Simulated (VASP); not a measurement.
# Band-edge properties of AsP (F-43m), part 2 of 3

Wanted: where the band edges of AsP lie, how heavy the carriers are and how strain moves the gap. The cell is generated by rule, not measured, and may not be a known phase.

VASP 6.6.1, plane waves and PAW; the level of theory is named at each step.

So far. Step 3 (Bands on a dense mesh): At 20.8 GPa the cell is away from the equilibrium volume of this level: left free, it would expand.

The structure was built from a prototype and need not be the compound's stable phase.

### 4. Bands with spin-orbit coupling

This step: PBEsol, spin-orbit coupling; plane waves and PAW (As, P); invented cell (VASP 6.6.1).

Spin-orbit coupling can split and shift the band edges, more so for heavy elements, so the bands are solved again with spinors.

INCAR

```
SYSTEM = AsP
PREC = Accurate
ENCUT = 400
EDIFF = 1E-06
NELM = 100
ISMEAR = 0
SIGMA = 0.02
LREAL = .FALSE.
ALGO = Normal
GGA = PS
LNONCOLLINEAR = .TRUE.
MAGMOM = 0 0 0 0 0 0
NBANDS = 22
GGA_COMPAT = .FALSE.
LASPH = .TRUE.
LSORBIT = .TRUE.
LORBIT = 11
LWAVE = .FALSE.
LCHARG = .FALSE.
KPAR = 4
ISIF = 2
```

POSCAR

```
AsP
1.0
    0.0000000000      2.6442600000      2.6442600000
    2.6442600000      0.0000000000      2.6442600000
    2.6442600000      2.6442600000      0.0000000000
As P
1 1
Direct
    0.0000000000      0.0000000000      0.0000000000
    0.2500000000      0.2500000000      0.2500000000
```

KPOINTS

```
Automatic mesh
0
Gamma
10 10 10
0 0 0
```

KPOINTS_OPT

```
Line mode
16
Line-mode
Reciprocal
  0.00000000   0.00000000   0.00000000 GAMMA
  0.50000000   0.00000000   0.50000000 X

  0.50000000   0.00000000   0.50000000 X
  0.50000000   0.25000000   0.75000000 W

  0.50000000   0.25000000   0.75000000 W
  0.37500000   0.37500000   0.75000000 K

  0.37500000   0.37500000   0.75000000 K
  0.00000000   0.00000000   0.00000000 GAMMA

  0.00000000   0.00000000   0.00000000 GAMMA
  0.50000000   0.50000000   0.50000000 L

  0.50000000   0.50000000   0.50000000 L
  0.62500000   0.25000000   0.62500000 U

  0.62500000   0.25000000   0.62500000 U
  0.50000000   0.25000000   0.75000000 W

  0.50000000   0.25000000   0.75000000 W
  0.50000000   0.50000000   0.50000000 L

  0.50000000   0.50000000   0.50000000 L
  0.37500000   0.37500000   0.75000000 K

  0.62500000   0.25000000   0.62500000 U
  0.50000000   0.00000000   0.50000000 X
```

PAW data sets: As and P (PBE family, release 64).

The run is started by

```console
mpirun -np 4 vasp_ncl
```

Output:

```text
[... set-up lines as in an earlier step ...]
 entering main loop
       N       E                     dE             d eps       ncg     rms          rms(c)
DAV:   1     0.243626969582E+02    0.24363E+02   -0.35355E+03  3212   0.634E+02
DAV:   2    -0.784963129425E+01   -0.32212E+02   -0.30845E+02  4304   0.127E+02
DAV:   3    -0.939141687397E+01   -0.15418E+01   -0.15162E+01  4202   0.247E+01
DAV:   4    -0.940372531556E+01   -0.12308E-01   -0.12301E-01  3740   0.267E+00
DAV:   5    -0.940385775335E+01   -0.13244E-03   -0.13243E-03  3938   0.272E-01    0.784E+00
DAV:   6    -0.932421858496E+01    0.79639E-01   -0.47193E-02  3744   0.133E+00    0.467E+00
DAV:   7    -0.929689461062E+01    0.27324E-01   -0.46285E-02  3864   0.130E+00    0.503E-01
DAV:   8    -0.929600091594E+01    0.89369E-03   -0.38131E-03  3596   0.433E-01    0.196E-01
DAV:   9    -0.929601190992E+01   -0.10994E-04   -0.40115E-04  3808   0.123E-01    0.631E-02
DAV:  10    -0.929599614970E+01    0.15760E-04   -0.31187E-05  3638   0.380E-02    0.163E-02
DAV:  11    -0.929599407047E+01    0.20792E-05   -0.79380E-06  3838   0.187E-02    0.521E-03
DAV:  12    -0.929599399465E+01    0.75822E-07   -0.81325E-07  2110   0.563E-03
   1 F= -.92959940E+01 E0= -.92958226E+01  d E =-.342699E-03  mag=    -0.0000     0.0000    -0.0000
 Start KPOINTS_OPT (optional k-point list driver)
k-point batch [1-73\160]
       N       E                     dE             ncg
DAV:   1     0.243284780655E+04   -0.13310E+05     3212
DAV:   2     0.129615699042E+03   -0.23032E+04     4410
DAV:   3     0.174079408521E+02   -0.11221E+03     4174
DAV:   4     0.165421699223E+02   -0.86577E+00     3752
DAV:   5     0.165331081951E+02   -0.90617E-02     3988
DAV:   6     0.165329545912E+02   -0.15360E-03     3844
DAV:   7     0.165329517449E+02   -0.28463E-05     3402
DAV:   8     0.165329515026E+02   -0.24227E-06     2794
[...]
k-point batch [147-160\160]
       N       E                     dE             ncg
DAV:   1     0.189685124434E+05   -0.43706E+04      616
DAV:   2     0.185625141891E+05   -0.40600E+03      874
DAV:   3     0.185462900881E+05   -0.16224E+02      904
DAV:   4     0.185461865590E+05   -0.10353E+00      822
DAV:   5     0.185461854529E+05   -0.11062E-02      828
DAV:   6     0.185461854348E+05   -0.18120E-04      830
DAV:   7     0.185461854345E+05   -0.29036E-06      726
```

Run time: 51 s. Hardware: 4 MPI ranks of Intel Xeon Platinum 8488C (Sapphire Rapids), shared host; peak memory 1.1 GiB.

From OUTCAR (step 4):

```text
The static configuration has the point symmetry T_d .

 Found     73 irreducible k-points:

   k-points           NKPTS =     73   k-points in BZ     NKDIM =     73   number of bands    NBANDS=     22

   NELECT =      10.0000    total number of electrons

 E-fermi :   7.0986

 k-point     1 :       0.0000    0.0000    0.0000
  band No.  band energies     occupation
    ...
      8       3.9952      1.00000
      9       4.4289      1.00000
     10       4.4289      1.00000
     11       7.0831      0.86345
     12       7.0831      0.86345
     13       7.2578      0.00000
     14       7.2578      0.00000
     15       7.2578      0.00000
     16       7.2578      0.00000
     17      12.7431      0.00000
    ...

 k-point     2 :       0.1000    0.0000    0.0000
  band No.  band energies     occupation
    ...
      6       3.6632      1.00000
      7       3.7990      1.00000
      8       3.7998      1.00000
      9       5.4719      1.00000
     10       5.4719      1.00000
     11       7.4111      0.00000
     12       7.4111      0.00000
     13       7.5429      0.00000
     14       7.5443      0.00000
     15       7.7312      0.00000
    ...

  Total        4.7688458      4.7688458      4.7688458      0.0000000      0.0000000     -0.0000000
  in kB      206.6243022    206.6243022    206.6243022      0.0000000      0.0000000     -0.0000000
  external PRESSURE =     206.6243022 kB  Pullay stress =       0.0000000 kB

 POSITION                                       TOTAL-FORCE (eV/Angst)
 -----------------------------------------------------------------------------------
      0.00000      0.00000      0.00000         0.000000      0.000000     -0.000000
      1.32213      1.32213      1.32213        -0.000000     -0.000000      0.000000
 -----------------------------------------------------------------------------------
    total drift:                               -0.000001     -0.000001     -0.000001

  FREE ENERGIE OF THE ION-ELECTRON SYSTEM (eV)
  ---------------------------------------------------
  free  energy   TOTEN  =        -9.2959939947 eV

  energy  without entropy=       -9.2956512953  energy(sigma->0) =       -9.29582264

 Spin-Orbit-Coupling matrix elements
 Ion:    1  E_soc:     -0.0238991
 Ion:    2  E_soc:     -0.0013003

 total charge
# of ion       s       p       d       tot
------------------------------------------
    1        1.313   1.430   0.120   2.862
    2        1.115   1.370   0.000   2.485
--------------------------------------------------
tot          2.428   2.800   0.120   5.347

 magnetization (x)
# of ion       s       p       d       tot
------------------------------------------
    1       -0.000   0.000   0.000  -0.000
    2       -0.000   0.000   0.000  -0.000
--------------------------------------------------
tot         -0.000   0.000   0.000  -0.000

 magnetization (y)
# of ion       s       p       d       tot
------------------------------------------
    1       -0.000   0.000   0.000  -0.000
    2        0.000   0.000   0.000   0.000
--------------------------------------------------
tot         -0.000   0.000   0.000  -0.000

 magnetization (z)
# of ion       s       p       d       tot
------------------------------------------
    1        0.000  -0.000   0.000  -0.000
    2        0.000  -0.000   0.000  -0.000
--------------------------------------------------
tot          0.000  -0.000   0.000  -0.000

[... 6 parts as in an earlier step ...]

[... 6 further parts left out ...]
```

LASPH is on here and off in scalar runs of this session, so a comparison with those holds both changes.

Numbers from this step:

```
SCF cycles              : 12
bands                   : 22
irreducible k-points    : 73
free energy (TOTEN)     : -9.296 eV
energy at zero smearing : -9.296 eV
Fermi energy            : 7.099 eV
pressure                : 20.66 GPa
```

The spin moment in the PAW sphere vanishes on all atoms.

On-site spin-orbit energy by atom:

```tsv
atom	on-site spin-orbit energy (eV)
As1	-0.0239
P2	-0.0013
```

The electronic bands at the labelled points (eV, zero at the Fermi level; # counts the bands kept):

```tsv
point	#5	#6	#7	#8	#9	#10	#11	#12
Γ	-3.10	-3.10	-2.67	-2.67	-0.02	-0.02	0.16	0.16
0.53 of the way	-5.12	-5.12	-1.39	-1.39	0.34	0.34	3.55	3.55
X	-6.02	-6.02	-1.56	-1.56	-1.47	-1.47	7.06	7.06
0.53 of the way	-6.49	-6.49	-0.27	-0.26	-0.15	-0.09	5.10	5.14
W	-6.80	-6.79	1.74	1.77	2.23	2.42	2.44	2.44
0.53 of the way	-6.14	-6.09	-0.18	-0.15	1.91	1.96	3.88	3.93
K	-5.63	-5.63	-1.11	-1.11	1.83	1.88	5.00	5.05
0.53 of the way	-3.87	-3.87	-0.54	-0.51	1.24	1.26	1.44	1.48
Γ	-3.10	-3.10	-2.67	-2.67	-0.02	-0.02	0.16	0.16
0.47 of the way	-3.83	-3.83	-1.76	-1.76	1.06	1.06	1.18	1.18
L	-4.40	-4.40	-2.33	-2.33	1.39	1.39	1.48	1.48
0.53 of the way	-5.03	-5.03	-0.74	-0.72	1.93	1.94	2.90	2.90
U	-5.63	-5.63	-1.11	-1.11	1.83	1.88	5.00	5.05
0.47 of the way	-6.14	-6.09	-0.18	-0.15	1.91	1.96	3.88	3.93
W	-6.80	-6.79	1.74	1.77	2.23	2.42	2.44	2.44
0.47 of the way	-5.43	-5.38	0.06	0.10	1.22	1.28	3.59	3.64
L	-4.40	-4.40	-2.33	-2.33	1.39	1.39	1.48	1.48
0.47 of the way	-4.93	-4.93	-0.80	-0.77	1.65	1.66	2.59	2.59
K	-5.63	-5.63	-1.11	-1.11	1.83	1.88	5.00	5.05
jump to U	-5.63	-5.63	-1.11	-1.11	1.83	1.88	5.00	5.05
0.47 of the way	-5.94	-5.93	-1.40	-1.39	-0.33	-0.29	6.20	6.26
X	-6.02	-6.02	-1.56	-1.56	-1.47	-1.47	7.06	7.06
```

Of the projections kept (As, P), the largest for each band there; the rest of the weight can lie on other orbitals:

```tsv
point	#5	#6	#7	#8	#9	#10	#11	#12
Γ	As 0.51	As 0.51	As 0.50	As 0.50	As 0.55	As 0.55	As 0.59	As 0.59
X	As 0.52	As 0.52	P 0.52	P 0.52	As 0.64	As 0.64	As 0.54	As 0.54
W	P 0.52	P 0.51	P 0.69	P 0.69	As 0.73	As 0.73	P 0.71	P 0.71
K	As 0.52	As 0.52	As 0.55	As 0.55	As 0.51	P 0.51	As 0.55	As 0.55
Γ	As 0.51	As 0.51	As 0.50	As 0.50	As 0.55	As 0.55	As 0.59	As 0.59
L	As 0.51	As 0.51	As 0.51	As 0.51	As 0.60	As 0.60	As 0.61	As 0.61
```

### 5. Orbitals for bands with HSE06

This step: PBE; plane waves and PAW (As, P); invented cell (VASP 6.6.1).

The hybrid starts from PBE orbitals, which saves many expensive cycles.

INCAR

```
SYSTEM = AsP
PREC = Accurate
ENCUT = 400
EDIFF = 1E-05
NELM = 100
ISMEAR = 0
SIGMA = 0.02
LREAL = .FALSE.
ALGO = Normal
GGA = PE
NBANDS = 11
LORBIT = 11
LWAVE = .TRUE.
LCHARG = .FALSE.
KPAR = 4
```

POSCAR is that of step 4.

KPOINTS

```
Automatic mesh
0
Gamma
6 6 6
0 0 0
```

The run is started by

```console
mpirun -np 4 vasp_std
```

Output:

```text
[banner, memory and clock lines left out]
running    4 mpi-ranks, on    1 nodes
 distrk:  each k-point on    1 cores,    4 groups
 distr:  one band on    1 cores,    1 groups

 POSCAR found type information on POSCAR AsP
 POSCAR found :  2 types and       2 ions
 LDA part: xc-table for (Slater+PW92), standard interpolation
 POSCAR, INCAR and KPOINTS ok, starting setup
 FFT: planning ... GRIDC
 FFT: planning ... GRID_SOFT
 FFT: planning ... GRID
 WAVECAR not read
 entering main loop
       N       E                     dE             d eps       ncg     rms          rms(c)
DAV:   1     0.184361740339E+02    0.18436E+02   -0.39348E+03   352   0.627E+02
DAV:   2    -0.731072644665E+01   -0.25747E+02   -0.24910E+02   474   0.107E+02
DAV:   3    -0.830952187369E+01   -0.99880E+00   -0.98567E+00   443   0.193E+01
DAV:   4    -0.831581538932E+01   -0.62935E-02   -0.62924E-02   421   0.185E+00
DAV:   5    -0.831587365459E+01   -0.58265E-04   -0.58263E-04   447   0.170E-01    0.783E+00
DAV:   6    -0.822330923945E+01    0.92564E-01   -0.14532E-01   399   0.165E+00    0.468E+00
DAV:   7    -0.819887921349E+01    0.24430E-01   -0.65163E-02   420   0.128E+00    0.868E-01
DAV:   8    -0.819753923429E+01    0.13400E-02   -0.78585E-03   387   0.451E-01    0.970E-02
DAV:   9    -0.819752958494E+01    0.96494E-05   -0.49387E-04   415   0.153E-01    0.414E-02
DAV:  10    -0.819752307415E+01    0.65108E-05   -0.32957E-05   378   0.332E-02
   1 F= -.81975231E+01 E0= -.81966220E+01  d E =-.180217E-02
 writing wavefunctions
```

Run time: 2.4 s. Hardware: 4 MPI ranks; peak memory 0.51 GiB.

OUTCAR, selected parts (step 5):

```text
   k-points           NKPTS =     16   k-points in BZ     NKDIM =     16   number of bands    NBANDS=     11

   NELECT =      10.0000    total number of electrons

 E-fermi :   7.6550

 k-point     1 :       0.0000    0.0000    0.0000
  band No.  band energies     occupation
    ...
      4       4.0194      2.00000
      5       4.5263      2.00000
      6       7.3109      2.00000
      7       7.3109      2.00000
      8       7.3109      2.00000
      9      12.9977      0.00000
     10      14.5094      0.00000
     11      14.5094      0.00000

  Total        5.5334120      5.5334120      5.5334120      0.0000000      0.0000000      0.0000000
  in kB      239.7513849    239.7513849    239.7513849      0.0000000      0.0000000      0.0000000
  external PRESSURE =     239.7513849 kB  Pullay stress =       0.0000000 kB

 POSITION                                       TOTAL-FORCE (eV/Angst)
 -----------------------------------------------------------------------------------
      0.00000      0.00000      0.00000         0.000000     -0.000000     -0.000000
      1.32213      1.32213      1.32213        -0.000000      0.000000      0.000000
 -----------------------------------------------------------------------------------
    total drift:                               -0.000001     -0.000001     -0.000001

  FREE ENERGIE OF THE ION-ELECTRON SYSTEM (eV)
  ---------------------------------------------------
  free  energy   TOTEN  =        -8.1975230742 eV

  energy  without entropy=       -8.1957209081  energy(sigma->0) =       -8.19662199

[... 6 parts as in an earlier step ...]

[... 10 further parts left out ...]
```

The k-mesh is coarse for a metal.

Numbers from this step:

```yaml
scf_cycles: 10
bands: 11
irreducible_k_points: 16
free_energy_toten: -8.198 eV
energy_at_zero_smearing: -8.197 eV
fermi_energy: 7.655 eV
pressure: 23.98 GPa
```

The run ends at a pressure of 23.98 GPa.

[end of part 2 of 3]

[Lines on the potential files, build, host, timing and source positions are cut from VASP's logs without a mark.]

[Logs are printed without paths, hosts, clocks, repeated set-up lines and the standing remarks that a program may print on its own settings, such as how far it seeks lower states.]

[Hosts, paths, dates, database ids (printed as entryN), source tags and the programs' standing remarks are cut or masked in the printed files.]

[In band tables of VASP the shares of atoms and orbitals are scaled to a sum of 1 inside the atoms' spheres.]
